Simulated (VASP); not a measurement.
# A VASP study of FePt (Tetraferroplatinum) (LDA): structure first, properties next, part 5 of 6

Aim: relax FePt (Tetraferroplatinum) with LDA, compute its properties on that cell and hold them against experiment. The start is a cell from a database of measured crystal structures.

VASP 6.6.1, plane waves and PAW; the level of theory is named at each step.

Still holding for the runs below: The magnetic order is the lowest of the few collinear ones that converged above; longer or canted patterns were not tried. The cell is doubled for it, so bands and modes from the zone boundary of the chemical cell fold onto Γ and the labels are those of the larger cell.

So far. Step 8 (Second relaxation): It ends with forces that vanish by symmetry and a pressure of 0.01 GPa. The volume moved by only 0.04 %, so the volume is settled. Step 9 (Density, ELF and potential (LDA)): In this run the pressure is -0.01 GPa, small enough to go on.

## Step 10: Bands along the symmetry lines (LDA)

Level of this step: LDA, spin-polarised from an antiferromagnetic start; plane waves and PAW (Fe, Pt) (VASP).

The mesh alone shows little of the dispersion and can miss band extrema, so KPOINTS_OPT adds a path through the symmetry points after the self-consistent cycle.

Input file INCAR:

```
SYSTEM = FePt
PREC = Accurate
ENCUT = 400
EDIFF = 1E-06
NELM = 100
ISMEAR = 1
SIGMA = 0.2
LREAL = .FALSE.
ALGO = Normal
GGA = CA
NBANDS = 34
ISPIN = 2
MAGMOM = 2.592 -2.592 0 0
LASPH = .TRUE.
LMAXMIX = 4
LORBIT = 11
LWAVE = .FALSE.
LCHARG = .FALSE.
KPAR = 4
```

Input file POSCAR:

```
FePt
1.0
    2.6780865979      0.0000000000      0.0000000000
    0.0000000000      2.6780865979      0.0000000000
    0.0000000000      0.0000000000      7.1823997067
Fe Pt
2 2
Direct
    0.0000000000      0.0000000000      0.0000000000
    0.0000000000      0.0000000000      0.5000000000
    0.5000000000      0.5000000000      0.2500000000
    0.5000000000      0.5000000000      0.7500000000
```

Input file KPOINTS:

```
Automatic mesh
0
Gamma
8 8 3
0 0 0
```

Input file KPOINTS_OPT:

```
Line mode
16
Line-mode
Reciprocal
  0.00000000   0.00000000   0.00000000 GAMMA
  0.00000000   0.50000000   0.00000000 X

  0.00000000   0.50000000   0.00000000 X
  0.50000000   0.50000000   0.00000000 M

  0.50000000   0.50000000   0.00000000 M
  0.00000000   0.00000000   0.00000000 GAMMA

  0.00000000   0.00000000   0.00000000 GAMMA
  0.00000000   0.00000000   0.50000000 Z

  0.00000000   0.00000000   0.50000000 Z
  0.00000000   0.50000000   0.50000000 R

  0.00000000   0.50000000   0.50000000 R
  0.50000000   0.50000000   0.50000000 A

  0.50000000   0.50000000   0.50000000 A
  0.00000000   0.00000000   0.50000000 Z

  0.00000000   0.50000000   0.00000000 X
  0.00000000   0.50000000   0.50000000 R

  0.50000000   0.50000000   0.00000000 M
  0.50000000   0.50000000   0.50000000 A
```

The projector-augmented-wave data sets are Fe and Pt (LDA family, release 64).

Started as:

```sh
$ mpirun -np 4 vasp_std
```

What it wrote:

```text
[... set-up lines as in an earlier step ...]
 entering main loop
       N       E                     dE             d eps       ncg     rms          rms(c)
DAV:   1     0.235022041872E+03    0.23502E+03   -0.13328E+04  4288   0.102E+03
DAV:   2    -0.226177739951E+02   -0.25764E+03   -0.23281E+03  4146   0.260E+02
DAV:   3    -0.371036553078E+02   -0.14486E+02   -0.13620E+02  4666   0.735E+01
DAV:   4    -0.373858951884E+02   -0.28224E+00   -0.28153E+00  5034   0.987E+00
DAV:   5    -0.373970869856E+02   -0.11192E-01   -0.11190E-01  5436   0.189E+00    0.252E+01
DAV:   6    -0.377044675720E+02   -0.30738E+00   -0.15010E+01  5078   0.690E+01    0.251E+01
DAV:   7    -0.355704617745E+02    0.21340E+01   -0.28567E+01  5344   0.866E+01    0.173E+01
DAV:   8    -0.343919313973E+02    0.11785E+01   -0.12508E+00  6024   0.152E+01    0.721E+00
DAV:   9    -0.340967039362E+02    0.29523E+00   -0.51732E-01  6228   0.124E+01    0.258E+00
DAV:  10    -0.341071702170E+02   -0.10466E-01   -0.55041E-02  6034   0.168E+00    0.160E+00
DAV:  11    -0.341108510363E+02   -0.36808E-02   -0.18626E-02  6236   0.306E+00    0.537E-01
DAV:  12    -0.341117151206E+02   -0.86408E-03   -0.66983E-03  6434   0.108E+00    0.578E-01
DAV:  13    -0.341106823257E+02    0.10328E-02   -0.14644E-03  5954   0.101E+00    0.168E-01
DAV:  14    -0.341107664684E+02   -0.84143E-04   -0.43448E-04  6168   0.213E-01    0.389E-02
DAV:  15    -0.341107753621E+02   -0.88937E-05   -0.18436E-05  5924   0.507E-02    0.186E-02
DAV:  16    -0.341107726257E+02    0.27364E-05   -0.37599E-06  3598   0.300E-02    0.102E-02
DAV:  17    -0.341107727235E+02   -0.97816E-07   -0.11128E-06  2398   0.103E-02
   1 F= -.34110773E+02 E0= -.34110392E+02  d E =-.114215E-02  mag=     0.0000
 Start KPOINTS_OPT (optional k-point list driver)
k-point batch [1-30\144]
       N       E                     dE             ncg
DAV:   1     0.145654576701E+05   -0.13602E+05     4272
DAV:   2     0.702643127955E+04   -0.75390E+04     4142
DAV:   3     0.660522954330E+04   -0.42120E+03     4700
DAV:   4     0.659646492126E+04   -0.87646E+01     5036
DAV:   5     0.659608344874E+04   -0.38147E+00     5518
DAV:   6     0.659606668122E+04   -0.16768E-01     5668
DAV:   7     0.659606649066E+04   -0.19056E-03     5546
DAV:   8     0.659606648888E+04   -0.17779E-05     3488
DAV:   9     0.659606648878E+04   -0.99029E-07     3370
[...]
k-point batch [121-144\144]
       N       E                     dE             ncg
DAV:   1     0.191151751037E+05   -0.24549E+05     3488
DAV:   2     0.132042099883E+05   -0.59110E+04     3336
DAV:   3     0.128606412140E+05   -0.34357E+03     3588
DAV:   4     0.128529206461E+05   -0.77206E+01     4190
DAV:   5     0.128525806599E+05   -0.33999E+00     4138
DAV:   6     0.128525647960E+05   -0.15864E-01     4646
DAV:   7     0.128525646636E+05   -0.13236E-03     4162
DAV:   8     0.128525646632E+05   -0.45133E-06     2796
```

It took 73 s on 4 MPI ranks of Intel Xeon Platinum 8375C at 2.90GHz (Ice Lake), shared host; peak memory 0.84 GiB; 4.8 min of CPU time.

OUTCAR, selected parts (step 10):

```text
   k-points           NKPTS =     30   k-points in BZ     NKDIM =     30   number of bands    NBANDS=     34

   NELECT =      36.0000    total number of electrons

 E-fermi :   9.5810

 spin component 1
 k-point     1 :       0.0000    0.0000    0.0000
  band No.  band energies     occupation
    ...
     15       8.3014      1.00000
     16       8.3014      1.00000
     17       8.3131      1.00000
     18       8.6699      1.00000
     19       8.8915      1.00001
     20       9.6951      0.09365
     21      10.7014     -0.00000
     22      10.7014     -0.00000
     23      10.8085     -0.00000
     24      12.2725     -0.00000
    ...

 k-point     2 :       0.1250    0.0000    0.0000
  band No.  band energies     occupation
    ...
     15       8.0901      1.00000
     16       8.2134      1.00000
     17       8.5673      1.00000
     18       8.7089      1.00000
     19       8.9388      1.00003
     20       9.8366     -0.03505
     21       9.8878     -0.02610
     22      10.6818     -0.00000
     23      10.6825     -0.00000
     24      13.9483      0.00000
    ...

  Total       -0.0071609     -0.0071609      0.0062125      0.0000000      0.0000000      0.0000000
  in kB       -0.2227206     -0.2227206      0.1932237      0.0000000      0.0000000      0.0000000
  external PRESSURE =      -0.0840725 kB  Pullay stress =       0.0000000 kB

 POSITION                                       TOTAL-FORCE (eV/Angst)
 -----------------------------------------------------------------------------------
      0.00000      0.00000      0.00000         0.000000     -0.000000      0.000000
      0.00000      0.00000      3.59120         0.000000     -0.000000     -0.000000
      1.33904      1.33904      1.79560        -0.000000      0.000000      0.000000
      1.33904      1.33904      5.38680        -0.000000      0.000000      0.000000
 -----------------------------------------------------------------------------------
    total drift:                                0.000000      0.000000      0.000000

  FREE ENERGIE OF THE ION-ELECTRON SYSTEM (eV)
  ---------------------------------------------------
  free  energy   TOTEN  =       -34.1107727235 eV

  energy  without entropy=      -34.1096305706  energy(sigma->0) =      -34.11039201

[... 10 parts as in an earlier step ...]

[... 7 further parts left out ...]
```

Spin-orbit coupling is off here; with elements this heavy it splits and shifts levels by tenths of an eV or more.

This step gave:

| Quantity | Value |
| --- | --- |
| bands | 34 |
| pressure | -0.008407 GPa |

Both spin channels agree. The electronic bands at the labelled points (eV, zero at the Fermi level; # counts the bands kept):

| point | #15 | #16 | #17 | #18 | #19 | #20 | #21 | #22 |
| --- | --- | --- | --- | --- | --- | --- | --- | --- |
| Γ | -1.28 | -1.28 | -1.27 | -0.91 | -0.69 | 0.11 | 1.12 | 1.12 |
| 0.47 of the way | -1.76 | -1.10 | -1.01 | -0.84 | -0.61 | 0.23 | 0.67 | 0.97 |
| X | -1.29 | -0.98 | -0.61 | -0.58 | -0.30 | 0.33 | 1.00 | 1.03 |
| 0.53 of the way | -0.44 | -0.14 | -0.03 | 0.33 | 0.53 | 0.68 | 2.20 | 2.35 |
| M | 0.65 | 0.66 | 0.95 | 0.95 | 1.00 | 1.57 | 1.57 | 1.69 |
| 0.47 of the way | -1.61 | -1.21 | -1.12 | -0.36 | 0.25 | 0.34 | 1.13 | 2.16 |
| Γ | -1.28 | -1.28 | -1.27 | -0.91 | -0.69 | 0.11 | 1.12 | 1.12 |
| 0.53 of the way | -1.30 | -1.05 | -1.05 | -1.00 | -0.61 | 0.08 | 0.98 | 0.98 |
| Z | -1.05 | -0.88 | -0.88 | -0.56 | -0.52 | -0.13 | 0.45 | 0.85 |
| 0.53 of the way | -1.71 | -1.20 | -1.01 | -0.92 | -0.83 | 0.24 | 1.04 | 1.12 |
| R | -1.21 | -1.06 | -1.01 | -0.74 | 0.31 | 0.85 | 0.92 | 1.80 |
| 0.47 of the way | -1.51 | -0.11 | -0.09 | 0.58 | 0.70 | 0.99 | 2.86 | 2.92 |
| A | -0.73 | 0.19 | 0.65 | 0.65 | 0.94 | 1.69 | 4.43 | 4.43 |
| 0.47 of the way | -1.58 | -1.29 | -1.08 | 0.29 | 0.38 | 0.78 | 0.83 | 0.84 |
| Z | -1.05 | -0.88 | -0.88 | -0.56 | -0.52 | -0.13 | 0.45 | 0.85 |
| jump to X | -1.29 | -0.98 | -0.61 | -0.58 | -0.30 | 0.33 | 1.00 | 1.03 |
| 0.47 of the way | -1.19 | -1.01 | -1.00 | -0.99 | 0.11 | 0.94 | 0.98 | 1.00 |
| R | -1.21 | -1.06 | -1.01 | -0.74 | 0.31 | 0.85 | 0.92 | 1.80 |
| jump to M | 0.65 | 0.66 | 0.95 | 0.95 | 1.00 | 1.57 | 1.57 | 1.69 |
| 0.47 of the way | -0.04 | 0.37 | 0.65 | 0.66 | 0.97 | 1.69 | 2.77 | 2.77 |
| A | -0.73 | 0.19 | 0.65 | 0.65 | 0.94 | 1.69 | 4.43 | 4.43 |

Of the projections kept (Fe, Pt), the largest for each band there; the rest of the weight can lie on other orbitals:

| point | #15 | #16 | #17 | #18 | #19 | #20 | #21 | #22 |
| --- | --- | --- | --- | --- | --- | --- | --- | --- |
| Γ | Fe 0.76 | Fe 0.76 | Fe 0.93 | Pt 1.00 | Pt 0.61 | Fe 0.84 | Fe 0.77 | Fe 0.77 |
| X | Fe 0.83 | Fe 0.96 | Fe 0.56 | Pt 0.72 | Fe 0.89 | Pt 0.61 | Fe 0.75 | Fe 0.87 |
| M | Pt 1.00 | Pt 1.00 | Fe 0.71 | Fe 0.71 | Fe 0.92 | Pt 0.57 | Pt 0.57 | Fe 1.00 |
| Γ | Fe 0.76 | Fe 0.76 | Fe 0.93 | Pt 1.00 | Pt 0.61 | Fe 0.84 | Fe 0.77 | Fe 0.77 |
| Z | Pt 0.93 | Fe 0.55 | Fe 0.55 | Pt 0.72 | Pt 0.57 | Pt 0.61 | Fe 0.80 | Fe 0.84 |
| R | Fe 0.80 | Fe 0.71 | Fe 0.96 | Pt 0.56 | Fe 0.78 | Fe 0.79 | Fe 0.90 | Pt 0.86 |

There is no gap at this level.

## Step 11: Total and projected DOS (LDA)

A density of states needs more k-points than a total energy; ISMEAR = -5 takes tetrahedra, and LORBIT projects the states on the PAW spheres. The mesh is finer than in the run before.

Edit INCAR of step 10 so:

```diff
@@ -5,3 +5,3 @@
 NELM = 100
-ISMEAR = 1
+ISMEAR = -5
 SIGMA = 0.2
@@ -19 +19,2 @@
 KPAR = 4
+NEDOS = 2001
```

POSCAR is that of step 10.

Input file KPOINTS:

```
Automatic mesh
0
Gamma
12 12 5
0 0 0
```

Started as:

```sh
$ mpirun -np 4 vasp_std
```

What it wrote:

```text
[... set-up lines as in an earlier step ...]
 entering main loop
       N       E                     dE             d eps       ncg     rms          rms(c)
DAV:   1     0.232533061915E+03    0.23253E+03   -0.13372E+04 12064   0.103E+03
DAV:   2    -0.228843148368E+02   -0.25542E+03   -0.23087E+03 11662   0.258E+02
DAV:   3    -0.370895852399E+02   -0.14205E+02   -0.13374E+02 13076   0.728E+01
DAV:   4    -0.373654662625E+02   -0.27588E+00   -0.27510E+00 14012   0.977E+00
DAV:   5    -0.373764547256E+02   -0.10988E-01   -0.10983E-01 15028   0.187E+00    0.253E+01
DAV:   6    -0.377680531004E+02   -0.39160E+00   -0.15304E+01 14262   0.702E+01    0.251E+01
DAV:   7    -0.355259185163E+02    0.22421E+01   -0.29417E+01 14892   0.880E+01    0.172E+01
DAV:   8    -0.343185730302E+02    0.12073E+01   -0.12791E+00 17108   0.157E+01    0.708E+00
DAV:   9    -0.340658736935E+02    0.25270E+00   -0.46958E-01 17566   0.117E+01    0.267E+00
DAV:  10    -0.340810952612E+02   -0.15222E-01   -0.54819E-02 17726   0.187E+00    0.164E+00
DAV:  11    -0.340828073750E+02   -0.17121E-02   -0.20641E-02 17012   0.316E+00    0.607E-01
DAV:  12    -0.340848572982E+02   -0.20499E-02   -0.64042E-03 17616   0.710E-01    0.440E-01
DAV:  13    -0.340836409096E+02    0.12164E-02   -0.13228E-03 16810   0.814E-01    0.186E-01
DAV:  14    -0.340833561361E+02    0.28477E-03   -0.41277E-04 17716   0.224E-01    0.547E-02
DAV:  15    -0.340834907848E+02   -0.13465E-03   -0.43795E-05 17480   0.578E-02    0.155E-02
DAV:  16    -0.340835184848E+02   -0.27700E-04   -0.35880E-06 10332   0.178E-02    0.119E-02
DAV:  17    -0.340835257220E+02   -0.72372E-05   -0.58365E-07  6584   0.111E-02    0.564E-03
DAV:  18    -0.340835397163E+02   -0.13994E-04   -0.46315E-07  6268   0.631E-03    0.159E-03
DAV:  19    -0.340835397014E+02    0.14922E-07   -0.12893E-07  6196   0.338E-03
   1 F= -.34083540E+02 E0= -.34083540E+02  d E =0.000000E+00  mag=     0.0000
 -----------------------------------------------------------------------------
|                                                                             |
|           W    W    AA    RRRRR   N    N  II  N    N   GGGG   !!!           |
|           W    W   A  A   R    R  NN   N  II  NN   N  G    G  !!!           |
|           W    W  A    A  R    R  N N  N  II  N N  N  G       !!!           |
|           W WW W  AAAAAA  RRRRR   N  N N  II  N  N N  G  GGG   !            |
|           WW  WW  A    A  R   R   N   NN  II  N   NN  G    G                |
|           W    W  A    A  R    R  N    N  II  N    N   GGGG   !!!           |
|                                                                             |
|     Tetrahedron method does not include variations of the Fermi             |
|     occupations, so forces and stress will be inaccurate. We suggest        |
|     using a different smearing scheme ISMEAR = 1 or 2 for metals in         |
|     relaxations.                                                            |
|                                                                             |
 -----------------------------------------------------------------------------
```

Wall time 66 s (4 MPI ranks); peak memory 1 GiB; 4.3 min of CPU time.

OUTCAR, selected parts (step 11):

```text
   k-points           NKPTS =     84   k-points in BZ     NKDIM =     84   number of bands    NBANDS=     34

   NELECT =      36.0000    total number of electrons

 E-fermi :   9.5533

 spin component 1
 k-point     1 :       0.0000    0.0000    0.0000
  band No.  band energies     occupation
    ...
     15       8.3119      1.00000
     16       8.3119      1.00000
     17       8.3396      1.00000
     18       8.6569      1.00000
     19       8.8894      1.00000
     20       9.7136      0.00000
     21      10.7153      0.00000
     22      10.7153      0.00000
     23      10.8470      0.00000
     24      12.2729      0.00000
    ...

 k-point     2 :       0.0833    0.0000    0.0000
  band No.  band energies     occupation
    ...
     15       7.9694      1.00000
     16       8.2845      1.00000
     17       8.4680      1.00000
     18       8.7997      1.00000
     19       8.8497      1.00000
     20       9.7702      0.00000
     21      10.1735      0.00000
     22      10.7064      0.00000
     23      10.7829      0.00000
     24      13.1871      0.00000
    ...

  Total        0.0946938      0.0946938      0.0024853      0.0000000      0.0000000      0.0000000
  in kB        2.9451908      2.9451908      0.0772999      0.0000000      0.0000000      0.0000000
  external PRESSURE =       1.9892272 kB  Pullay stress =       0.0000000 kB

 POSITION                                       TOTAL-FORCE (eV/Angst)
 -----------------------------------------------------------------------------------
      0.00000      0.00000      0.00000         0.000000     -0.000000      0.000000
      0.00000      0.00000      3.59120         0.000000     -0.000000     -0.000000
      1.33904      1.33904      1.79560         0.000000      0.000000      0.000000
      1.33904      1.33904      5.38680         0.000000      0.000000      0.000000
 -----------------------------------------------------------------------------------
    total drift:                                0.000000      0.000000      0.000000

  FREE ENERGIE OF THE ION-ELECTRON SYSTEM (eV)
  ---------------------------------------------------
  free  energy   TOTEN  =       -34.0835397014 eV

  energy  without entropy=      -34.0835397014  energy(sigma->0) =      -34.08353970

 magnetization (x)
# of ion       s       p       d       tot
------------------------------------------
    1        0.012   0.004   2.590   2.607
    2       -0.012  -0.004  -2.590  -2.607
    3        0.000   0.000   0.000   0.000
    4        0.000   0.000   0.000   0.000
--------------------------------------------------
tot         -0.000   0.000   0.000  -0.000

[... 6 parts as in an earlier step ...]

[... 10 further parts left out ...]
```

With tetrahedra the forces and stress of a metal are not exact derivatives of the energy.

This step gave:

| Property | Result |
| --- | --- |
| SCF cycles | 19 |
| irreducible k-points | 84 |
| free energy (TOTEN) | -34.08 eV |
| Fermi energy | 9.553 eV |
| pressure | 0.1989 GPa |
| DOS at the Fermi level | 4.054 states/eV/cell |

The density of states has structure finer than the step of the table below, so its rows give means over 0.5 eV, whole bins alone (the curve runs from -12.0 to 7.92 eV). Peaks (eV: height): total -3.24: 7.45, -2.89: 7.51, -1.65: 8.37, 1.13: 7.56; Fe d -1.65: 5.11, -1.23: 3.72, -0.95: 4.07, 1.13: 5.79; Pt d -5.39: 4.63, -4.97: 2.99, -3.79: 3.98, -3.24: 3.93; Pt p -4.70: 0.242, -3.79: 0.259, -2.89: 0.440, -1.65: 0.316; Fe p -5.39: 0.317, -4.97: 0.199, -3.79: 0.207, -2.89: 0.190.

States under -12.0 eV and over 7.9 eV are left out; both spin channels agree and are summed. Table of density of states by energy, zero at the Fermi level; means over each step; values in states/eV/cell:

| energy (eV) | total | Fe d | Pt d | Pt p | Fe p | Pt s | Fe s |
| --- | --- | --- | --- | --- | --- | --- | --- |
| -10.5 | 0 | 0 | 0 | 0 | 0 | 0 | 0 |
| -10.0 | 0.0461 | 1.4e-4 | 4.3e-4 | 4.9e-4 | 3.3e-4 | 0.0243 | 0.0119 |
| -9.5 | 0.205 | 5.6e-4 | 0.00307 | 0.00484 | 0.00390 | 0.105 | 0.0499 |
| -9.0 | 0.288 | 0.00188 | 0.00879 | 0.0111 | 0.00935 | 0.141 | 0.0644 |
| -8.5 | 0.432 | 0.00448 | 0.0270 | 0.0204 | 0.0211 | 0.205 | 0.0812 |
| -8.0 | 0.616 | 0.0117 | 0.0682 | 0.0325 | 0.0382 | 0.276 | 0.0919 |
| -7.5 | 0.814 | 0.0329 | 0.152 | 0.0465 | 0.0486 | 0.313 | 0.104 |
| -7.0 | 1.81 | 0.148 | 0.730 | 0.0717 | 0.0723 | 0.414 | 0.173 |
| -6.5 | 3.61 | 0.346 | 1.99 | 0.126 | 0.111 | 0.377 | 0.302 |
| -6.0 | 4.33 | 0.500 | 2.71 | 0.152 | 0.112 | 0.194 | 0.290 |
| -5.5 | 6.40 | 1.03 | 3.96 | 0.206 | 0.253 | 0.211 | 0.187 |
| -5.0 | 4.08 | 0.701 | 2.61 | 0.151 | 0.176 | 0.0957 | 0.0297 |
| -4.5 | 3.80 | 0.636 | 2.36 | 0.189 | 0.159 | 0.100 | 0.0387 |
| -4.0 | 5.01 | 1.03 | 3.10 | 0.211 | 0.183 | 0.117 | 0.0289 |
| -3.5 | 5.30 | 1.62 | 2.91 | 0.196 | 0.141 | 0.0919 | 0.0248 |
| -3.0 | 6.10 | 2.49 | 2.62 | 0.312 | 0.140 | 0.0891 | 0.0602 |
| -2.5 | 4.99 | 2.29 | 1.83 | 0.330 | 0.132 | 0.0598 | 0.0463 |
| -2.0 | 5.69 | 2.83 | 2.09 | 0.261 | 0.122 | 0.0424 | 0.0405 |
| -1.5 | 5.34 | 3.23 | 1.49 | 0.210 | 0.0978 | 0.0440 | 0.0281 |
| -1.0 | 5.75 | 3.58 | 1.65 | 0.140 | 0.0761 | 0.0351 | 0.0289 |
| -0.5 | 5.10 | 3.15 | 1.30 | 0.211 | 0.0995 | 0.0363 | 0.0516 |
| 0.0 | 3.94 | 2.48 | 0.970 | 0.173 | 0.0743 | 0.0240 | 0.0401 |
| 0.5 | 3.98 | 2.64 | 0.996 | 0.0975 | 0.0615 | 0.0167 | 0.0173 |
| 1.0 | 6.20 | 4.60 | 1.17 | 0.115 | 0.0788 | 0.0343 | 0.0195 |
| 1.5 | 2.30 | 1.53 | 0.412 | 0.111 | 0.0813 | 0.0474 | 0.0274 |
| 2.0 | 1.43 | 0.728 | 0.297 | 0.140 | 0.0964 | 0.0541 | 0.0348 |
| 2.5 | 1.33 | 0.497 | 0.332 | 0.172 | 0.128 | 0.0747 | 0.0345 |
| 3.0 | 1.20 | 0.378 | 0.290 | 0.190 | 0.143 | 0.0696 | 0.0355 |
| 3.5 | 1.03 | 0.284 | 0.232 | 0.187 | 0.139 | 0.0558 | 0.0369 |
| 4.0 | 0.849 | 0.207 | 0.186 | 0.166 | 0.123 | 0.0440 | 0.0387 |
| 4.5 | 0.889 | 0.197 | 0.184 | 0.187 | 0.137 | 0.0517 | 0.0390 |
| 5.0 | 0.852 | 0.177 | 0.164 | 0.197 | 0.140 | 0.0487 | 0.0355 |
| 5.5 | 0.700 | 0.137 | 0.126 | 0.170 | 0.119 | 0.0379 | 0.0323 |
| 6.0 | 0.793 | 0.159 | 0.138 | 0.167 | 0.114 | 0.0992 | 0.0331 |
| 6.5 | 1.03 | 0.212 | 0.174 | 0.169 | 0.0924 | 0.207 | 0.0722 |
| 7.0 | 0.859 | 0.151 | 0.137 | 0.143 | 0.0747 | 0.166 | 0.0871 |
| 7.5 | 0.966 | 0.155 | 0.149 | 0.171 | 0.101 | 0.156 | 0.108 |

The finer mesh and the other smearing move the Fermi level by -0.03 eV from the 8×8×3 run, a small shift, which tests the Fermi level alone. Of the states within 0.3 eV of the Fermi level, the largest shares in the PAW spheres are Fe d 63 % and Pt d 25 %. The rest lies in smaller channels or between the spheres.

[end of part 5 of 6]

[Lines on the potential files, build, host, timing and source positions are cut from VASP's logs without a mark.]

[Logs are printed without paths, hosts, clocks, repeated set-up lines and the standing remarks that a program may print on its own settings, such as how far it seeks lower states.]

[Hosts, paths, dates, database ids (printed as entryN), source tags and the programs' standing remarks are cut or masked in the printed files.]

[A measured line is paired with the nearest computed mode of its activity, which favours agreement.]

[In band tables of VASP the shares of atoms and orbitals are scaled to a sum of 1 inside the atoms' spheres.]
